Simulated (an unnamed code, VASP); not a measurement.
**Zr2CF2: VASP beside the unnamed code**

```
Zr C F
1.0
     3.44571    0.00000    0.00000
    -1.72285    2.84197    0.00000
     0.00000    0.00000   34.00000
Zr C F
2 1 2
Direct
  0.33606 0.67213 0.53564
  0.66394 0.32787 0.46436
  0.00000 0.00000 0.50000
  0.67255 0.34510 0.57413
  0.32745 0.65490 0.42587
```

Change from the starting cell: strain along x +0.050, atoms relaxed.

Alike in both runs: functional PBE; dispersion D3(BJ); k mesh 12 × 12 × 1; occupations gaussian, width 0.1 eV; no spin polarisation.

The unnamed code relaxed the structure, and its values are those at the end. VASP's run is a single point on that final structure, the one shown.

```csv
,VASP,unnamed code
version,VASP 6.6.1,unnamed code
potentials or method,"VASP PAW PBE potentials, release 64 (Zr_sv, C, F)","scalar-relativistic, plane waves, PAW"
plane-wave cutoff (eV),520,420
valence electrons in the cell,42,42
```

|  | VASP | unnamed code | unnamed code less VASP |
| --- | --- | --- | --- |
| gap on the k mesh at the Fermi level (eV) | none | none | - |
| rms of the force components (eV/Å) | 0.005 | 0.003 | -0.0026 |

A gap of «none» marks a metal or a gap that the smearing closes. The unnamed code warned: «stress_scf_threshold_loose».
